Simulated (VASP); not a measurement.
OSZICAR of a VASP run on Al:

### OSZICAR
```
       N       E                     dE             d eps       ncg     rms          rms(c)
DAV:   1     0.197035453516E+03    0.19704E+03   -0.57196E+04  1032   0.971E+02
DAV:   2    -0.240593204713E+03   -0.43763E+03   -0.41188E+03  1197   0.138E+02
DAV:   3    -0.269123963034E+03   -0.28531E+02   -0.26864E+02  1271   0.282E+01
DAV:   4    -0.269825580919E+03   -0.70162E+00   -0.69057E+00  1176   0.441E+00
DAV:   5    -0.269836474170E+03   -0.10893E-01   -0.10861E-01  1168   0.556E-01    0.107E+01
DAV:   6    -0.268738495161E+03    0.10980E+01   -0.16342E-01  1160   0.819E-01    0.607E+00
DAV:   7    -0.268037505794E+03    0.70099E+00   -0.33421E-01  1118   0.114E+00    0.941E-01
DAV:   8    -0.268026877354E+03    0.10628E-01   -0.75575E-03  1215   0.174E-01    0.849E-02
DAV:   9    -0.268026864983E+03    0.12371E-04   -0.38881E-05  1183   0.143E-02    0.102E-02
DAV:  10    -0.268026860554E+03    0.44287E-05   -0.16386E-06  1182   0.365E-03    0.410E-03
DAV:  11    -0.268026860323E+03    0.23060E-06   -0.78336E-08   679   0.612E-04    0.560E-04
DAV:  12    -0.268026860323E+03    0.76307E-09   -0.95096E-09   622   0.313E-04
   1 F= -.26802686E+03 E0= -.26804050E+03  d E =0.409228E-01
 Found     1 degrees of freedom:
       N       E                     dE             d eps       ncg     rms          rms(c)
DAV:   1    -0.268026430331E+03    0.42999E-03   -0.25530E-02  1594   0.364E-01    0.474E-02
DAV:   2    -0.268026422277E+03    0.80537E-05   -0.99192E-04  1736   0.732E-02    0.283E-02
DAV:   3    -0.268026413964E+03    0.83129E-05   -0.39906E-05  1758   0.135E-02    0.162E-02
DAV:   4    -0.268026411700E+03    0.22636E-05   -0.77215E-06  1744   0.525E-03    0.654E-03
DAV:   5    -0.268026411677E+03    0.23538E-07   -0.86490E-07  1757   0.195E-03
   2 F= -.26802641E+03 E0= -.26804005E+03  d E =0.409099E-01
       N       E                     dE             d eps       ncg     rms          rms(c)
DAV:   1    -0.268026525232E+03   -0.11353E-03   -0.91297E-02  1552   0.639E-01    0.902E-02
DAV:   2    -0.268026453138E+03    0.72095E-04   -0.36402E-03  1736   0.139E-01    0.547E-02
DAV:   3    -0.268026420005E+03    0.33133E-04   -0.16294E-04  1758   0.269E-02    0.304E-02
DAV:   4    -0.268026411744E+03    0.82607E-05   -0.29799E-05  1744   0.103E-02    0.122E-02
DAV:   5    -0.268026411676E+03    0.67419E-07   -0.31083E-06  1806   0.372E-03    0.351E-03
DAV:   6    -0.268026411681E+03   -0.43628E-08   -0.13244E-07   999   0.836E-04
   3 F= -.26802641E+03 E0= -.26804005E+03  d E =0.409099E-01
```

**Question.** Which electronic solver shows in the log?

**Answer.** It is blocked Davidson (ALGO = Normal, or the opening steps of other solvers). The INCAR had ALGO = Normal.

**Question.** Can the final energy be trusted as converged?

**Answer.** Self-consistency was reached. It stopped with EDIFF = 1E-7, NELM = 100 (LDA (Ceperley-Alder, Perdew-Zunger), plane waves, VASP's LDA PAW potentials (set 64)).

The cell is a supercell, built from Al (fcc).
